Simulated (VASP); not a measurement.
# AgBiS3 (Pm-3m) in VASP: single point with LDA

Aim: the single point of AgBiS3 with LDA.

Program: VASP 6.6.1. These are calculated values, not measurements. Logs are shortened: lines on timing, memory, paths and dates and some standing lists are left out, and cuts for length are marked.

## (1) The structure

It takes space group Pm-3m (No. 221, cubic). The conventional cell has a = 5.096 Å, b = 5.096 Å, c = 5.096 Å, α = 90.00°, β = 90.00°, γ = 90.00°. Around Ag (site symmetry m-3m) lie 12 S at 3.60 Å. Bi (site symmetry m-3m) is surrounded by 6 S at 2.55 Å. Around S (site symmetry 4/mmm) lie 2 Bi at 2.55 Å.

The cell was built by a generator and needn't be a form met in nature.

## (2) Single point, LDA

INCAR

```
ALGO = Normal ; EDIFF = 1E-6
ENCUT = 520 ; GGA = CA
ISIF = 2 ; ISMEAR = 0
LASPH = T ; LCHARG = F
LREAL = F ; LWAVE = F
NBANDS = 30 ; NELM = 60
PREC = Accurate ; SIGMA = 0.1
```

KPOINTS

```
k-points
0
Gamma
  4 4 4
```

POSCAR

```
AgBiS3
1.0
    5.0960000000      0.0000000000      0.0000000000
    0.0000000000      5.0960000000      0.0000000000
    0.0000000000      0.0000000000      5.0960000000
Ag Bi S
1 1 3
Direct
    0.0000000000      0.0000000000      0.0000000000
    0.5000000000      0.5000000000      0.5000000000
    0.5000000000      0.5000000000      0.0000000000
    0.5000000000      0.0000000000      0.5000000000
    0.0000000000      0.5000000000      0.5000000000
```

Potentials or basis: VASP PAW LDA potentials, release 64 (Ag, Bi_d, S).

Run with:

```console
cat potpaw_LDA.64/Ag/POTCAR potpaw_LDA.64/Bi_d/POTCAR potpaw_LDA.64/S/POTCAR > POTCAR
mpirun -np 1 vasp_std > vasp.out
```

OUTCAR:

```text
EDIFF = 1E-6
   ENCUT = 520
   GGA = CA
   ISIF = 2
   ISMEAR = 0
   LASPH = T
   LREAL = F
   NELM = 60
   PREC = Accurate

 ion  position               nearest neighbor table
   1  0.000  0.000  0.000-
   2  0.500  0.500  0.500-   3 2.55   4 2.55   5 2.55   3 2.55   4 2.55   5 2.55
   3  0.500  0.500  0.000-   2 2.55   2 2.55
   4  0.500  0.000  0.500-   2 2.55   2 2.55
   5  0.000  0.500  0.500-   2 2.55   2 2.55

  LATTYP: Found a simple cubic cell.
 ALAT       =     5.0960000000

  Lattice vectors:

 A1 = (   5.0960000000,   0.0000000000,   0.0000000000)
 A2 = (   0.0000000000,   5.0960000000,   0.0000000000)
 A3 = (   0.0000000000,   0.0000000000,   5.0960000000)

Analysis of symmetry for initial positions (statically):
=====================================================================
 Subroutine PRICEL returns:
 Original cell was already a primitive cell.

 Routine SETGRP: Setting up the symmetry group for a
 simple cubic supercell.

 Subroutine GETGRP returns: Found 48 space group operations
 (whereof 48 operations were pure point group operations)
 out of a pool of 48 trial point group operations.

The static configuration has the point symmetry O_h .

Analysis of symmetry for dynamics (positions and initial velocities):
=====================================================================
 Subroutine PRICEL returns:
 Original cell was already a primitive cell.

 Routine SETGRP: Setting up the symmetry group for a
 simple cubic supercell.

 Subroutine GETGRP returns: Found 48 space group operations
 (whereof 48 operations were pure point group operations)
 out of a pool of 48 trial point group operations.

The dynamic configuration has the point symmetry O_h .

 Subroutine INISYM returns: Found 48 space group operations
 (whereof 48 operations are pure point group operations),
 and found     1 'primitive' translations

----------------------------------------------------------------------------------------

                                     Primitive cell

  volume of cell :     132.3391

  direct lattice vectors                    reciprocal lattice vectors
     5.096000000  0.000000000  0.000000000     0.196232339  0.000000000  0.000000000
     0.000000000  5.096000000  0.000000000     0.000000000  0.196232339  0.000000000
     0.000000000  0.000000000  5.096000000     0.000000000  0.000000000  0.196232339

  length of vectors
     5.096000000  5.096000000  5.096000000     0.196232339  0.196232339  0.196232339

  position of ions in fractional coordinates (direct lattice)
     0.000000000  0.000000000  0.000000000
     0.500000000  0.500000000  0.500000000
     0.500000000  0.500000000  0.000000000
     0.500000000  0.000000000  0.500000000
     0.000000000  0.500000000  0.500000000

  ion indices of the primitive-cell ions
   primitive index   ion index
                 1           1
                 2           2
                 3           3
                 4           4
                 5           5

----------------------------------------------------------------------------------------

 KPOINTS: k-points

Automatic generation of k-mesh.
 Grid dimensions read from file:
 generate k-points for:    4    4    4

 Generating k-lattice:

  Cartesian coordinates                     Fractional coordinates (reciprocal lattice)
     0.049058085  0.000000000  0.000000000     0.250000000  0.000000000  0.000000000
     0.000000000  0.049058085  0.000000000     0.000000000  0.250000000  0.000000000
     0.000000000  0.000000000  0.049058085     0.000000000  0.000000000  0.250000000

  Length of vectors
     0.049058085  0.049058085  0.049058085

  Shift w.r.t. Gamma in fractional coordinates (k-lattice)
     0.000000000  0.000000000  0.000000000

 Subroutine IBZKPT returns following result:
 ===========================================

 Found     10 irreducible k-points:

 Following reciprocal coordinates:
            Coordinates               Weight
  0.000000  0.000000  0.000000      1.000000
  0.250000  0.000000  0.000000      6.000000
  0.500000  0.000000  0.000000      3.000000
  0.250000  0.250000  0.000000     12.000000
  0.500000  0.250000  0.000000     12.000000
  0.500000  0.500000  0.000000      3.000000
  0.250000  0.250000  0.250000      8.000000
  0.500000  0.250000  0.250000     12.000000
  0.500000  0.500000  0.250000      6.000000
  0.500000  0.500000  0.500000      1.000000
   k-points           NKPTS =     10   k-points in BZ     NKDIM =     10   number of bands    NBANDS=     30
   number of dos      NEDOS =    301   number of ions     NIONS =      5
   total plane-waves  NPLWV =  64000
   dimension x,y,z NGX =    40 NGY =   40 NGZ =   40
   dimension x,y,z NGXF=    80 NGYF=   80 NGZF=   80
   ions per type =               1   1   3
   NGX,Y,Z   is equivalent  to a cutoff of  13.05, 13.05, 13.05 a.u.
   NGXF,Y,Z  is equivalent  to a cutoff of  26.10, 26.10, 26.10 a.u.
 SYSTEM =  unknown system
   PREC   = accura    normal or accurate (medium, high low for compatibility)
   ISTART =      0    job   : 0-new  1-cont  2-samecut
   ICHARG =      2    charge: 1-file 2-atom 10-const
   ISPIN  =      1    spin polarized calculation?
   LNONCOLLINEAR =      F non collinear calculations
   LSORBIT =      F    spin-orbit coupling
   LASPH  =      T    aspherical Exc in radial PAW
   ENCUT  =  520.0 eV  38.22 Ry    6.18 a.u.   9.48  9.48  9.48*2*pi/ulx,y,z
   NELM   =     60;   NELMIN=  2; NELMDL= -5     # of ELM steps
   EDIFF  = 0.1E-05   stopping-criterion for ELM
   LREAL  =      F    real-space projection
   EDIFFG = 0.1E-04   stopping-criterion for IOM
   NSW    =      0    number of steps for IOM
   IBRION =     -1    ionic relax: 0-MD 1-quasi-New 2-CG
   NFREE  =      0    steps in history (QN), initial steepest desc. (CG)
   ISIF   =      2    stress and relaxation
   ISYM   =      2    0-nonsym 1-usesym 2-fastsym
   POTIM  = 0.5000    time-step for ionic-motion
   TEBEG  =    0.0;   TEEND  =   0.0 temperature during run
   PSTRESS=    0.0 pullay stress
   NELECT =      44.0000    total number of electrons
   NUPDOWN=      -1.0000    fix difference up-down
   EMIN   =  10.00;   EMAX   =-10.00  energy-range for DOS
   EFERMI =   0.00;   METHOD = LEGACY
   ISMEAR =     0;   SIGMA  =   0.10  broadening in eV -4-tet -1-fermi 0-gaus
   EFERMI_NEDOS =   21; number of points for ismear=-14 and -15
   IALGO  =     38    algorithm
   IMIX   =      4    mixing-type and parameters
     AMIX     =   0.40;   BMIX     =  1.00
     AMIX_MAG =   1.60;   BMIX_MAG =  1.00
  volume/ion in A,a.u.               =      26.47       178.61
  Fermi-wavevector in a.u.,A,eV,Ry     =   1.134130  2.143196 17.500516  1.286252
  Thomas-Fermi vector in A             =   2.270834
   LORBIT       =      0    0 simple, 1 ext, 2 COOP (PROOUT), +10 PAW based schemes
   GGA     = CA    functional components
   LHFCALC =     F    Hartree Fock is set to
   AEXX    =    0.0000 exact exchange contribution
   IVDW    =     0    specifies the selected vdW correction
   LEPSILON=     F    determine dielectric tensor
   LRPA    =     F    only Hartree local field effects (RPA)
 non-spin polarized calculation
 Gauss-broadening in eV      SIGMA  =   0.10
  energy-cutoff  :      520.00
  volume of cell :      132.34
 maximum number of plane-waves:      3585
 NGX is ok and might be reduce to    40
   NGX = 19   NGY = 19   NGZ = 19

 number of electron      43.9999991 magnetization

 Free energy of the ion-electron system (eV)
  ---------------------------------------------------
  ext. energy  EPLUGINS =         0.00000000
  ---------------------------------------------------
  free energy    TOTEN  =       -18.60611110 eV

  energy without entropy =      -18.58165047  energy(sigma->0) =      -18.59388079

 E-fermi :   2.9862     XC(G=0):  -9.5033

 val. band max:        2.9410685681   @ k =   0.5000   0.2500   0.0000
 cond. band min:       3.0511016771   @ k =   0.5000   0.2500   0.2500
 fundamental gap:      0.1100331089
 Fermi energy:         2.9862192469

 k-point     1 :       0.0000    0.0000    0.0000
  band No.  band energies     occupation
      1     -20.1119      2.00000
      2     -20.1119      2.00000
      3     -19.9448      2.00000
      4     -19.9448      2.00000
      5     -19.9448      2.00000
      6     -11.4161      2.00000
[... 22 lines left out ...]
     29      10.0793      0.00000
     30      10.8957      0.00000

 k-point     2 :       0.2500    0.0000    0.0000
  band No.  band energies     occupation
      1     -20.1118      2.00000
      2     -20.1023      2.00000
      3     -19.9453      2.00000
      4     -19.9453      2.00000
      5     -19.9448      2.00000
      6     -11.2190      2.00000
[... 22 lines left out ...]
     29       9.5124      0.00000
     30      10.7836      0.00000

 k-point     3 :       0.5000    0.0000    0.0000
  band No.  band energies     occupation
      1     -20.1118      2.00000
      2     -20.0927      2.00000
      3     -19.9459      2.00000
      4     -19.9459      2.00000
      5     -19.9447      2.00000
      6     -10.9480      2.00000
[... 22 lines left out ...]
     29       9.6150      0.00000
     30      10.4191      0.00000

 k-point     4 :       0.2500    0.2500    0.0000
  band No.  band energies     occupation
      1     -20.1071      2.00000
      2     -20.0974      2.00000
      3     -19.9459      2.00000
      4     -19.9453      2.00000
      5     -19.9453      2.00000
      6     -11.0089      2.00000
[... 154 lines left out ...]
     29       9.0502      0.00000
     30      10.0732      0.00000

 k-point     9 :       0.5000    0.5000    0.2500
  band No.  band energies     occupation
      1     -20.0925      2.00000
      2     -20.0827      2.00000
      3     -19.9470      2.00000
      4     -19.9464      2.00000
      5     -19.9464      2.00000
      6     -10.0115      2.00000
[... 22 lines left out ...]
     29       9.4861      0.00000
     30       9.5020      0.00000

 k-point    10 :       0.5000    0.5000    0.5000
  band No.  band energies     occupation
      1     -20.0827      2.00000
      2     -20.0827      2.00000
      3     -19.9470      2.00000
      4     -19.9470      2.00000
      5     -19.9470      2.00000
      6      -9.2014      2.00000
[... 22 lines left out ...]
     29      10.5714      0.00000
     30      10.5714      0.00000

------------------------ aborting loop because EDIFF is reached ----------------------------------------

  FORCE on cell =-STRESS in cart. coord.  units (eV):
  Direction    XX          YY          ZZ          XY          YZ          ZX
  --------------------------------------------------------------------------------------
  -------------------------------------------------------------------------------------
  Total       -1.3498184     -1.3498184     -1.3498184     -0.0000000     -0.0000000      0.0000000
  in kB      -16.3417163    -16.3417163    -16.3417163     -0.0000000     -0.0000000      0.0000000
  external PRESSURE =     -16.3417163 kB  Pullay stress =       0.0000000 kB

 VOLUME and BASIS-vectors are now :
 -----------------------------------------------------------------------------
  energy-cutoff  :      520.00
  volume of cell :      132.34
      direct lattice vectors                 reciprocal lattice vectors
     5.096000000  0.000000000  0.000000000     0.196232339  0.000000000  0.000000000
     0.000000000  5.096000000  0.000000000     0.000000000  0.196232339  0.000000000
     0.000000000  0.000000000  5.096000000     0.000000000  0.000000000  0.196232339

 POSITION                                       TOTAL-FORCE (eV/Angst)
 -----------------------------------------------------------------------------------
      0.00000      0.00000      0.00000         0.000000      0.000000      0.000000
      2.54800      2.54800      2.54800         0.000000      0.000000      0.000000
      2.54800      2.54800      0.00000         0.000000      0.000000      0.000000
      2.54800      0.00000      2.54800         0.000000      0.000000      0.000000
      0.00000      2.54800      2.54800         0.000000      0.000000      0.000000
 -----------------------------------------------------------------------------------
    total drift:                               -0.000000      0.000000     -0.000000

  FREE ENERGIE OF THE ION-ELECTRON SYSTEM (eV)
  ---------------------------------------------------
  free  energy   TOTEN  =       -18.6061111040 eV

  energy  without entropy=      -18.5816504690  energy(sigma->0) =      -18.59388079
```

It took 16 s on 1 thread of Intel Xeon 6975P-C (Granite Rapids), shared host; peak memory 0.21 GiB.

What came out:

| Item | Value |
| --- | --- |
| Free energy | -18.6061 eV |
| Pressure | -1.6 GPa |
| Band gap on the k mesh | none (metal or under the smearing width) |

Caveat: spin-orbit coupling is left out, which moves the levels of the heavy elements.
